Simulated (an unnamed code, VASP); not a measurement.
# Ti35V in two plane-wave programs

One calculation is typed for both programs; each brings its own data sets and cutoff. How far apart do they land? The structure shown is the end of the VASP relaxation below.

Program: the unnamed code. Level of theory: plane waves, with VASP 6.6.1 beside it; single point at PBEsol. Results are calculated unless marked as measured.

In doubt: too few empty bands were carried, so the values of those runs are not to be relied on.

**1. The starting structure**

The cell holds 36 atoms: 1 V and 35 Ti. Cell: a = 8.664 Å, b = 8.664 Å, c = 9.159 Å, α = 90.0°, β = 90.0°, γ = 120.0°. It derives from Ti. Nearest the centre at fractional (0.000, 0.000, 0.000): V1 at 0.00 Å, Ti20 at 2.80 Å, Ti36 at 2.80 Å, Ti19 at 2.80 Å, Ti35 at 2.80 Å, Ti23 at 2.80 Å, Ti24 at 2.80 Å, Ti9 at 2.86 Å.

**2. VASP: relaxation, PBEsol**

This run makes the geometry at which the two programs are then compared.

Lines of VASP's logs that name or quote its potential files are left out.

Input file INCAR:

```
SYSTEM = Ti35V
PREC = Normal
ENCUT = 300
EDIFF = 1E-05
NELM = 120
ISMEAR = 1
SIGMA = 0.2
LREAL = Auto
ALGO = Fast
GGA = PS
ISPIN = 2
MAGMOM = 0.6 0 0 0 0 0 0 0 0 0 0 0 0 0 0 0 0 0 0 0 0 0 0.6 0.6 0 0 0 0 0 0 0 0 0 0 0 0.6
LASPH = .TRUE.
LMAXMIX = 4
LORBIT = 11
LWAVE = .FALSE.
LCHARG = .TRUE.
KPAR = 4
NCORE = 2
IBRION = 2
NSW = 50
ISIF = 2
EDIFFG = -0.03
POTIM = 0.4
MAXMIX = 40
ISYM = 2
```

Input file POSCAR:

```
Ti35V
1.0
    8.6637890982      0.0000000000      0.0000000000
   -4.3318945491      7.5030614523      0.0000000000
    0.0000000000      0.0000000000      9.1594245264
V Ti
1 35
Direct
    0.0000000000      0.0000000000      0.0000000000
    0.0000000000      0.0000000000      0.5000000000
    0.0000000000      0.3333333300      0.0000000000
    0.0000000000      0.3333333300      0.5000000000
    0.0000000000      0.6666666700      0.0000000000
    0.0000000000      0.6666666700      0.5000000000
    0.3333333300      0.0000000000      0.0000000000
    0.3333333300      0.0000000000      0.5000000000
    0.3333333300      0.3333333300      0.0000000000
    0.3333333300      0.3333333300      0.5000000000
    0.3333333300      0.6666666700      0.0000000000
    0.3333333300      0.6666666700      0.5000000000
    0.6666666700      0.0000000000      0.0000000000
    0.6666666700      0.0000000000      0.5000000000
    0.6666666700      0.3333333300      0.0000000000
    0.6666666700      0.3333333300      0.5000000000
    0.6666666700      0.6666666700      0.0000000000
    0.6666666700      0.6666666700      0.5000000000
    0.1111111100      0.2222222200      0.2500000000
    0.1111111100      0.2222222200      0.7500000000
    0.1111111100      0.5555555600      0.2500000000
    0.1111111100      0.5555555600      0.7500000000
    0.1111111100      0.8888888900      0.2500000000
    0.1111111100      0.8888888900      0.7500000000
    0.4444444400      0.2222222200      0.2500000000
    0.4444444400      0.2222222200      0.7500000000
    0.4444444400      0.5555555600      0.2500000000
    0.4444444400      0.5555555600      0.7500000000
    0.4444444400      0.8888888900      0.2500000000
    0.4444444400      0.8888888900      0.7500000000
    0.7777777800      0.2222222200      0.2500000000
    0.7777777800      0.2222222200      0.7500000000
    0.7777777800      0.5555555600      0.2500000000
    0.7777777800      0.5555555600      0.7500000000
    0.7777777800      0.8888888900      0.2500000000
    0.7777777800      0.8888888900      0.7500000000
```

Input file KPOINTS:

```
Automatic mesh
0
Gamma
5 5 4
0 0 0
```

PAW data sets: V and Ti (PBE family, release 64).

On the command line:

```
$ mpirun -np 8 vasp_std
```

Numbers of over 12 decimals in the logs are rounded to 6 here.

The program printed:

```text
[banner, memory and clock lines left out]
running    8 mpi-ranks, on    1 nodes
[...]
|                                                                             |
|               ----> ADVICE to this user running VASP <----                  |
|                                                                             |
|     You enforced a specific xc type in the INCAR file but a different       |
|     [... a line on the potential file left out ...]
|     I HOPE YOU KNOW WHAT YOU ARE DOING!                                     |
|                                                                             |

 LDA part: xc-table for (Slater+PW92), standard interpolation
 POSCAR, INCAR and KPOINTS ok, starting setup
[...]
entering main loop
       N       E                     dE             d eps       ncg     rms          rms(c)
DAV:   1     0.437778751420E+03    0.43778E+03   -0.32203E+04 19008   0.890E+02
DAV:   2    -0.228178913936E+03   -0.66596E+03   -0.64451E+03 18768   0.243E+02
[...]
RMM:  40    -0.298903551406E+03    0.17061E-04    0.15592E-04 11717   0.977E-03    0.195E-03
RMM:  41    -0.298903535390E+03    0.16015E-04    0.14542E-04 11666   0.109E-02    0.298E-03
[...]
RMM:  27    -0.298923049689E+03    0.41614E-03   -0.17659E-03 35102   0.106E-01    0.172E-01
RMM:  28    -0.298923009843E+03    0.39846E-04   -0.31978E-04 28750   0.490E-02    0.182E-01
RMM:  29    -0.298923466264E+03   -0.45642E-03   -0.12163E-03 34286   0.829E-02    0.169E-01
RMM:  30    -0.298925114331E+03   -0.16481E-02   -0.55927E-02 36938   0.541E-01    0.955E-02
[...]
RMM:  64    -0.298924934005E+03   -0.13943E-04   -0.13120E-05 12945   0.131E-02    0.761E-02
RMM:  65    -0.298924965175E+03   -0.31170E-04   -0.37170E-05 14745   0.151E-02    0.718E-02
RMM:  66    -0.298924968629E+03   -0.34540E-05   -0.94437E-06 11799   0.127E-02
   2 F= -.29892497E+03 E0= -.29894054E+03  d E =-.217118E-01  mag=     0.1719
[... from here on, the cycles between the ionic steps are left out ...]
   3 F= -.29894798E+03 E0= -.29896236E+03  d E =-.447248E-01  mag=     0.0128
   4 F= -.29895024E+03 E0= -.29896459E+03  d E =-.225860E-02  mag=     0.0181
   5 F= -.29895126E+03 E0= -.29896549E+03  d E =-.328277E-02  mag=     0.0138
[...]
reached required accuracy - stopping structural energy minimisation
```

Parts of OUTCAR (step 2):

```text
  Total       -2.8699904     -2.8697698     -3.4053383      0.0002719     -0.0000279     -0.0000997
  in kB       -7.7228298     -7.7222361     -9.1633924      0.0007318     -0.0000751     -0.0002684
  external PRESSURE =      -8.2028194 kB  Pullay stress =       0.0000000 kB

 POSITION                                       TOTAL-FORCE (eV/Angst)
 -----------------------------------------------------------------------------------
      0.00001      0.00001      0.00001        -0.000090     -0.000032     -0.000066
      0.00002      0.00000      4.57970        -0.000237     -0.000007      0.000113
      7.22455      2.47356      0.00002        -0.005313     -0.003518     -0.000152
     -1.44072      2.50317      4.57969        -0.004324      0.019798      0.000137
      5.75445      5.01987      9.15942        -0.005721     -0.002856      0.000080
     -2.88443      5.00380      4.57972         0.014894     -0.013874     -0.000084
      2.86179      0.00964      9.15942        -0.000399      0.006314      0.000036
     -1.44373      7.49915      4.57971         0.019400     -0.005935     -0.000027
      1.43923      2.47355      0.00002         0.005308     -0.003523     -0.000156
      1.44071      2.50314      4.57970         0.004456      0.019995      0.000129
      0.00000      5.00205      0.00001        -0.000054     -0.000046     -0.000089
     -0.00002      5.00206      4.57970         0.000204     -0.000200      0.000072
      5.80199      0.00964      0.00001         0.000562      0.006298     -0.000077
      1.44371      7.49918      4.57970        -0.019127     -0.006180      0.000064
[...]
-----------------------------------------------------------------------------------
    total drift:                               -0.000454      0.000251      0.000008

  FREE ENERGIE OF THE ION-ELECTRON SYSTEM (eV)
  ---------------------------------------------------
  free  energy   TOTEN  =      -298.9512643221 eV

  energy  without entropy=     -298.9939396457  energy(sigma->0) =     -298.96548943

 reached required accuracy - stopping structural energy minimisation

 magnetization (x)
# of ion       s       p       d       tot
------------------------------------------
    1        0.000   0.000   0.016   0.016
    2        0.000   0.000   0.001   0.001
    3       -0.000  -0.000  -0.001  -0.001
    4        0.000   0.000   0.000   0.000
    5       -0.000  -0.000  -0.001  -0.001
    6        0.000   0.000   0.000   0.000
    7       -0.000  -0.000  -0.001  -0.001
    8        0.000   0.000   0.000   0.000
    9       -0.000  -0.000  -0.001  -0.001
   10        0.000   0.000   0.000   0.000
   11        0.000   0.000   0.001   0.001
   12        0.000   0.000   0.000   0.000
   13       -0.000  -0.000  -0.001  -0.001
[...]
--------------------------------------------------
tot         -0.000   0.001   0.013   0.013

[... 1 further part left out ...]
```

The moments of VASP's start collapse, so its state is non-magnetic. The data sets V and Ti keep the semicore shell frozen, which is cheaper and a little less accurate.

(Part 1 of 2 ends here.)

[Lines on the potential files, build, host, timing and source positions are cut from VASP's logs without a mark.]

[Logs are printed without paths, hosts, clocks, repeated set-up lines and the standing remarks that a program may print on its own settings, such as how far it seeks lower states.]

[Hosts, paths, dates, database ids (printed as entryN), source tags and the programs' standing remarks are cut or masked in the printed files.]

[The remark on too few empty bands rests on warnings of the unnamed-code runs; the VASP runs of these pairs gave none.]
